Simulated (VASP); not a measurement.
# Si (a cell with a defect) in VASP: single point with LDA

Aim: the single point of Si (a cell with a defect) with LDA.

Program: VASP 6.6.1. These are calculated values, not measurements. Logs are shortened: lines on timing, memory, paths and dates and some standing lists are left out, and cuts for length are marked.

## Step 1: The cell of the first run

The cell holds a defect, 63 atoms: a = 10.860 Å, b = 10.860 Å, c = 10.860 Å, α = 90.00°, β = 90.00°, γ = 90.00°.

## Step 2: Single point, LDA

Input file INCAR:

```
SYSTEM = Si
PREC = Accurate
ENCUT = 520
EDIFF = 1E-6
ISMEAR = -1
SIGMA = 0.02
LREAL = Auto
LASPH = .True.
NELM = 80
ALGO = Normal
ISIF = 2
LWAVE = .False.
LCHARG = .True.
GGA = CA
LELF = .True.
LVHAR = .True.
NELECT = 250.0
NBANDS = 163
```

Input file KPOINTS:

```
Automatic mesh
0
Gamma
  1 1 1
  0 0 0
```

Input file POSCAR:

```
Si
1.0
   10.8600000000      0.0000000000      0.0000000000
    0.0000000000     10.8600000000      0.0000000000
    0.0000000000      0.0000000000     10.8600000000
Si
63
Direct
    0.5000654696      0.0004121547     -0.0003576427
    0.6254044199      0.1248997238      0.1253259669
    0.7530563536      0.2483419890      0.0016870166
    0.8832167587      0.3665109576      0.1274467772
    0.7497064457     -0.0000649171      0.2502802026
    0.8753686924      0.1240872007      0.3759894107
    0.0119623389     -0.0025679558      0.0120931860
    0.1886992634      0.0636070902      0.1881459484
    0.2528444751      0.2364501842      0.0135148250
    0.3760068140      0.3747991713      0.1257643646
    0.5008337017      0.4998493554     -0.0019561694
    0.6236129834      0.6263729282      0.1251217311
    0.7504000000      0.7491277164     -0.0017390424
    0.8753497238      0.8744218232      0.1259640884
    0.3616237569      0.1276594843      0.3617536832
    0.5000848987      0.2508046961      0.2496582873
    0.6251732965      0.3755310313      0.3773612339
    0.7519189687      0.4980731123      0.2502806630
    0.8744350829      0.6250863720      0.3771416206
    0.4914831492      0.0020420810      0.4916402394
    0.6230519337      0.1247772560      0.6231326888
    0.7502943831      0.2517209945      0.5009468692
    0.8763466851      0.3736183241      0.6280644567
    0.7513262431     -0.0003941068      0.7514236648
    0.8825023020      0.1226604052      0.8826633517
    0.0017494475      0.4964783610      0.0018569061
    0.1251684162      0.6243925414      0.1252051565
    0.2493549724      0.7500900552     -0.0004060773
    0.3625686004      0.8872657459      0.1226798343
    0.0130619705      0.2367696133      0.2528243094
    0.1256763352      0.3747868324      0.3759536832
    0.2501244015      0.5000794659      0.2501585635
    0.3736828729      0.6276599448      0.3737887661
    0.4921411602      0.7575806630      0.2480576427
    0.6218692449      0.8764043278      0.3736217311
   -0.0003373849      0.0004635359      0.5001204420
    0.1252572744      0.1249317680      0.6255485267
    0.2495084715      0.2508141805      0.5001296501
    0.3771830571      0.3755453959      0.6252330571
    0.4990404236      0.5025998158      0.4991295580
    0.6251659300      0.6249539595      0.6252229282
    0.7472338858      0.7511772560      0.4988787293
    0.8744630755      0.8726917127      0.6250548803
    0.2502126151     -0.0000300184      0.7498476059
    0.3760300184      0.1241471455      0.8754015654
    0.5008626151      0.2517829650      0.7502998158
    0.6279375691      0.3736899632      0.8763721915
    0.7502267035      0.4998900552      0.7502772560
    0.8765252302      0.6218958564      0.8766244936
   -0.0003746777      0.7500799263      0.2494543278
    0.1226420810      0.8868382136      0.3631279006
   -0.0020738490      0.4997907919      0.5009074586
    0.1249638122      0.6261520258      0.6239163904
    0.2479749540      0.7573127072      0.4925662983
    0.3735595764      0.8763604052      0.6220804788
    0.0016260589      0.2482974217      0.7532682320
    0.1273708103      0.3662773481      0.8836136280
    0.2501253223      0.4978724678      0.7522157459
    0.3770195212      0.6250530387      0.8745285451
    0.4988506446      0.7511155617      0.7473669429
    0.6250278085      0.8726343462      0.8745719153
   -0.0019219153      0.7491378453      0.7504651934
    0.1258162063      0.8744337017      0.8753915285
```

Potentials or basis: VASP PAW LDA potentials, release 64 (Si).

Launch:

```console
cat potpaw_LDA.64/Si/POTCAR > POTCAR
mpirun -np 1 vasp_gam > vasp.out
```

OUTCAR:

```text
SYSTEM = Si
   PREC = Accurate
   ENCUT = 520
   EDIFF = 1E-6
   ISMEAR = -1
   LREAL = Auto
   LASPH = .True.
   NELM = 80
   ISIF = 2
   GGA = CA
   NELECT = 250.0

 ion  position               nearest neighbor table
   1  0.500  0.000  1.000-  45 2.33  29 2.35   2 2.35  61 2.37
   2  0.625  0.125  0.125-   5 2.35   3 2.35   1 2.35  16 2.35
   3  0.753  0.248  0.002-  25 2.35   4 2.35   2 2.35  47 2.36
   4  0.883  0.367  0.127-  26 2.35   3 2.35  30 2.41  18 2.42
   5  0.750  1.000  0.250-   2 2.35  35 2.35  14 2.35   6 2.35
   6  0.875  0.124  0.376-  36 2.33  30 2.35   5 2.35  22 2.37
   7  0.012  0.997  0.012-  14 2.35  63 2.35  25 2.41   8 2.80
   8  0.189  0.064  0.188-  15 2.75   9 2.76  30 2.77  29 2.78  51 2.79   7 2.80
   9  0.253  0.236  0.014-  45 2.35  10 2.35  57 2.42   8 2.76
  10  0.376  0.375  0.126-  16 2.33   9 2.35  32 2.35  11 2.37
  11  0.501  0.500  0.998-  59 2.34  47 2.35  12 2.36  10 2.37
  12  0.624  0.626  0.125-  11 2.36  13 2.36  18 2.39  34 2.42
  13  0.750  0.749  0.998-  61 2.34  49 2.35  12 2.36  14 2.37
  14  0.875  0.874  0.126-  50 2.33   7 2.35   5 2.35  13 2.37
[... 47 lines left out ...]
  62  0.998  0.749  0.750-  43 2.34  49 2.35  53 2.36  63 2.37
  63  0.126  0.874  0.875-  28 2.33   7 2.35  44 2.35  62 2.37

  LATTYP: Found a simple cubic cell.
 ALAT       =    10.8600000000

  Lattice vectors:

 A1 = (  10.8600000000,   0.0000000000,   0.0000000000)
 A2 = (   0.0000000000,  10.8600000000,   0.0000000000)
 A3 = (   0.0000000000,   0.0000000000,  10.8600000000)

Analysis of symmetry for initial positions (statically):
=====================================================================
 Subroutine PRICEL returns:
 Original cell was already a primitive cell.

 Routine SETGRP: Setting up the symmetry group for a
 simple cubic supercell.

 Subroutine GETGRP returns: Found  1 space group operations
 (whereof  1 operations were pure point group operations)
 out of a pool of 48 trial point group operations.

The static configuration has the point symmetry C_1 .

Analysis of symmetry for dynamics (positions and initial velocities):
=====================================================================
 Subroutine PRICEL returns:
 Original cell was already a primitive cell.

 Routine SETGRP: Setting up the symmetry group for a
 simple cubic supercell.

 Subroutine GETGRP returns: Found  1 space group operations
 (whereof  1 operations were pure point group operations)
 out of a pool of 48 trial point group operations.

The dynamic configuration has the point symmetry C_1 .

 Subroutine INISYM returns: Found  1 space group operations
 (whereof  1 operations are pure point group operations),
 and found     1 'primitive' translations

----------------------------------------------------------------------------------------

                                     Primitive cell

  volume of cell :    1280.8241

  direct lattice vectors                    reciprocal lattice vectors
    10.860000000  0.000000000  0.000000000     0.092081031  0.000000000  0.000000000
     0.000000000 10.860000000  0.000000000     0.000000000  0.092081031  0.000000000
     0.000000000  0.000000000 10.860000000     0.000000000  0.000000000  0.092081031

  length of vectors
    10.860000000 10.860000000 10.860000000     0.092081031  0.092081031  0.092081031

  position of ions in fractional coordinates (direct lattice)
     0.500065470  0.000412155  0.999642357
     0.625404420  0.124899724  0.125325967
     0.753056354  0.248341989  0.001687017
     0.883216759  0.366510958  0.127446777
     0.749706446  0.999935083  0.250280203
     0.875368692  0.124087201  0.375989411
[... 55 lines left out ...]
     0.998078085  0.749137845  0.750465193
     0.125816206  0.874433702  0.875391529

  ion indices of the primitive-cell ions
   primitive index   ion index
                 1           1
                 2           2
                 3           3
                 4           4
                 5           5
                 6           6
[... 55 lines left out ...]
                62          62
                63          63

----------------------------------------------------------------------------------------

 KPOINTS: Automatic mesh

Automatic generation of k-mesh.
 Grid dimensions read from file:
 generate k-points for:    1    1    1

 Generating k-lattice:

  Cartesian coordinates                     Fractional coordinates (reciprocal lattice)
     0.092081031  0.000000000  0.000000000     1.000000000  0.000000000  0.000000000
     0.000000000  0.092081031  0.000000000     0.000000000  1.000000000  0.000000000
     0.000000000  0.000000000  0.092081031     0.000000000  0.000000000  1.000000000

  Length of vectors
     0.092081031  0.092081031  0.092081031

  Shift w.r.t. Gamma in fractional coordinates (k-lattice)
     0.000000000  0.000000000  0.000000000

 Subroutine IBZKPT returns following result:
 ===========================================

 Found      1 irreducible k-points:

 Following reciprocal coordinates:
            Coordinates               Weight
  0.000000  0.000000  0.000000      1.000000
   k-points           NKPTS =      1   k-points in BZ     NKDIM =      1   number of bands    NBANDS=    163
   number of dos      NEDOS =    301   number of ions     NIONS =     63
   total plane-waves  NPLWV = 592704
   dimension x,y,z NGX =    84 NGY =   84 NGZ =   84
   dimension x,y,z NGXF=   168 NGYF=  168 NGZF=  168
   ions per type =              63
   NGX,Y,Z   is equivalent  to a cutoff of  12.86, 12.86, 12.86 a.u.
   NGXF,Y,Z  is equivalent  to a cutoff of  25.72, 25.72, 25.72 a.u.
 SYSTEM =  Si
   PREC   = accura    normal or accurate (medium, high low for compatibility)
   ISTART =      0    job   : 0-new  1-cont  2-samecut
   ICHARG =      2    charge: 1-file 2-atom 10-const
   ISPIN  =      1    spin polarized calculation?
   LNONCOLLINEAR =      F non collinear calculations
   LSORBIT =      F    spin-orbit coupling
   LASPH  =      T    aspherical Exc in radial PAW
   ENCUT  =  520.0 eV  38.22 Ry    6.18 a.u.  20.19 20.19 20.19*2*pi/ulx,y,z
   NELM   =     80;   NELMIN=  2; NELMDL= -5     # of ELM steps
   EDIFF  = 0.1E-05   stopping-criterion for ELM
   LREAL  =      T    real-space projection
   EDIFFG = 0.1E-04   stopping-criterion for IOM
   NSW    =      0    number of steps for IOM
   IBRION =     -1    ionic relax: 0-MD 1-quasi-New 2-CG
   NFREE  =      0    steps in history (QN), initial steepest desc. (CG)
   ISIF   =      2    stress and relaxation
   ISYM   =      2    0-nonsym 1-usesym 2-fastsym
   POTIM  = 0.5000    time-step for ionic-motion
   TEBEG  =    0.0;   TEEND  =   0.0 temperature during run
   PSTRESS=    0.0 pullay stress
   NELECT =     250.0000    total number of electrons
   NUPDOWN=      -1.0000    fix difference up-down
   EMIN   =  10.00;   EMAX   =-10.00  energy-range for DOS
   EFERMI =   0.00;   METHOD = LEGACY
   ISMEAR =    -1;   SIGMA  =   0.02  broadening in eV -4-tet -1-fermi 0-gaus
   EFERMI_NEDOS =   21; number of points for ismear=-14 and -15
   IALGO  =     38    algorithm
   IMIX   =      4    mixing-type and parameters
     AMIX     =   0.40;   BMIX     =  1.00
     AMIX_MAG =   1.60;   BMIX_MAG =  1.00
  volume/ion in A,a.u.               =      20.33       137.20
  Fermi-wavevector in a.u.,A,eV,Ry     =   0.949639  1.794557 12.269916  0.901813
  Thomas-Fermi vector in A             =   2.077940
   LORBIT       =      0    0 simple, 1 ext, 2 COOP (PROOUT), +10 PAW based schemes
   GGA     = CA    functional components
   LHFCALC =     F    Hartree Fock is set to
   AEXX    =    0.0000 exact exchange contribution
   IVDW    =     0    specifies the selected vdW correction
   LEPSILON=     F    determine dielectric tensor
   LRPA    =     F    only Hartree local field effects (RPA)
 non-spin polarized calculation
  energy-cutoff  :      520.00
  volume of cell :     1280.82
 maximum number of plane-waves:     17229
 NGX is ok and might be reduce to    84
   NGX = 41   NGY = 41   NGZ = 41

 number of electron     249.9999991 magnetization

 Free energy of the ion-electron system (eV)
  ---------------------------------------------------
  ext. energy  EPLUGINS =         0.00000000
  ---------------------------------------------------
  free energy    TOTEN  =      -377.05093538 eV

  energy without entropy =     -377.05093530  energy(sigma->0) =     -377.05093534

 E-fermi :   5.7298     XC(G=0):  -9.5235

 val. band max:        5.3962986705   @ k =   0.0000   0.0000   0.0000
 cond. band min:       6.0769698626   @ k =   0.0000   0.0000   0.0000
 fundamental gap:      0.6806711921
 Fermi energy:         5.7297535614

 k-point     1 :       0.0000    0.0000    0.0000
  band No.  band energies     occupation
      1      -6.2147      2.00000
      2      -5.1806      2.00000
      3      -5.1805      2.00000
      4      -5.1383      2.00000
      5      -5.1382      2.00000
      6      -5.1066      2.00000
[... 129 lines left out ...]
    136       6.7344      0.00000
    137       6.7717      0.00000
 [bands above 137 left out]

------------------------ aborting loop because EDIFF is reached ----------------------------------------

  FORCE on cell =-STRESS in cart. coord.  units (eV):
  Direction    XX          YY          ZZ          XY          YZ          ZX
  --------------------------------------------------------------------------------------
  -------------------------------------------------------------------------------------
  Total      -37.8171973    -37.8249334    -37.8176179      2.8431373      2.8304236     -2.8229584
  in kB      -47.3053702    -47.3150474    -47.3058964      3.5564683      3.5405648     -3.5312265
  external PRESSURE =     -47.3087713 kB  Pullay stress =       0.0000000 kB

 VOLUME and BASIS-vectors are now :
 -----------------------------------------------------------------------------
  energy-cutoff  :      520.00
  volume of cell :     1280.82
      direct lattice vectors                 reciprocal lattice vectors
    10.860000000  0.000000000  0.000000000     0.092081031  0.000000000  0.000000000
     0.000000000 10.860000000  0.000000000     0.000000000  0.092081031  0.000000000
     0.000000000  0.000000000 10.860000000     0.000000000  0.000000000  0.092081031

 POSITION                                       TOTAL-FORCE (eV/Angst)
 -----------------------------------------------------------------------------------
      5.43071      0.00448     10.85612         0.003109      0.001750     -0.003606
      6.79189      1.35641      1.36104        -0.003526     -0.000069     -0.001266
      8.17819      2.69699      0.01832         0.001665     -0.002680      0.001541
      9.59173      3.98031      1.38407         0.001357     -0.001528     -0.000837
      8.14181     10.85930      2.71804        -0.002417     -0.001529      0.003381
      9.50650      1.34759      4.08325        -0.000041     -0.003726      0.001752
[... 55 lines left out ...]
     10.83913      8.13564      8.15005         0.003955      0.003018      0.002133
      1.36636      9.49635      9.50675        -0.001641     -0.007742     -0.004877
 -----------------------------------------------------------------------------------
    total drift:                                0.009878      0.000793      0.008601

  FREE ENERGIE OF THE ION-ELECTRON SYSTEM (eV)
  ---------------------------------------------------
  free  energy   TOTEN  =      -377.0509353813 eV

  energy  without entropy=     -377.0509352985  energy(sigma->0) =     -377.05093534
```

Wall time 4.7 min (1 thread of Intel Xeon Platinum 8259CL at 2.50GHz (Skylake/Cascade Lake), shared host); peak memory 0.68 GiB.

What came out:

| Item | Value |
| --- | --- |
| Free energy | -377.0509 eV |
| Largest force | 0.030 eV/Å |

Forces on the atoms (eV/Å):
```
Si   0.003  0.002 -0.004
Si  -0.004  0.000 -0.001
Si   0.002 -0.003  0.002
Si   0.001 -0.002 -0.001
Si  -0.002 -0.002  0.003
Si   0.000 -0.004  0.002
Si   0.021  0.006  0.020
Si  -0.008 -0.013 -0.003
Si   0.000  0.007 -0.004
Si  -0.003 -0.004  0.003
Si  -0.003 -0.002  0.001
Si  -0.001  0.002  0.000
Si   0.001  0.004  0.004
Si  -0.006 -0.009  0.000
Si   0.009 -0.008  0.008
Si  -0.004 -0.003 -0.004
Si  -0.001  0.000  0.001
Si   0.000  0.000  0.001
Si   0.002  0.002 -0.001
Si   0.003  0.006  0.003
Si   0.000 -0.002 -0.001
Si   0.001  0.001 -0.003
Si   0.000 -0.002  0.002
Si  -0.001  0.000 -0.001
Si   0.002  0.006  0.002
Si   0.002 -0.001  0.001
Si   0.000  0.003  0.001
Si  -0.003 -0.004 -0.005
Si  -0.009  0.012  0.007
Si   0.003  0.002 -0.003
Si   0.001 -0.002 -0.001
Si   0.005  0.002  0.005
Si  -0.003 -0.003 -0.003
Si   0.002  0.001 -0.002
Si   0.001  0.001 -0.002
Si  -0.007  0.001  0.006
Si   0.000  0.000 -0.004
Si  -0.003 -0.002 -0.003
Si   0.002 -0.001 -0.001
Si  -0.003  0.003 -0.003
Si   0.000 -0.001  0.000
Si  -0.005  0.001 -0.003
Si   0.002  0.003 -0.002
Si   0.006 -0.001 -0.002
Si  -0.001 -0.004  0.003
Si  -0.002  0.001  0.001
Si   0.002 -0.002  0.000
Si   0.002  0.000  0.003
Si  -0.001 -0.002  0.000
Si  -0.008 -0.006 -0.002
Si   0.007  0.020 -0.017
Si   0.001 -0.002 -0.002
Si   0.000  0.002 -0.002
Si   0.000 -0.001  0.001
Si  -0.002  0.001  0.002
Si   0.001 -0.003  0.001
Si   0.000  0.000  0.001
Si   0.000  0.000  0.001
Si   0.001  0.002  0.001
Si  -0.003  0.001 -0.004
Si  -0.001  0.003  0.001
Si   0.004  0.003  0.002
Si  -0.002 -0.008 -0.005
```

Levels at points of the mesh, in eV from the Fermi level:
```csv
k point,band 123,band 124,band 125,band 126,band 127,band 128
"(0.00, 0.00, 0.00)",-0.57,-0.57,-0.33,0.35,0.35,0.49
```

Caveat: the k points lie up to 0.58 Å⁻¹ apart; the cell carries a net charge on a neutralising background, which shifts energy and pressure; the cell is charged against a uniform background, so pressure and absolute levels hang on convention.
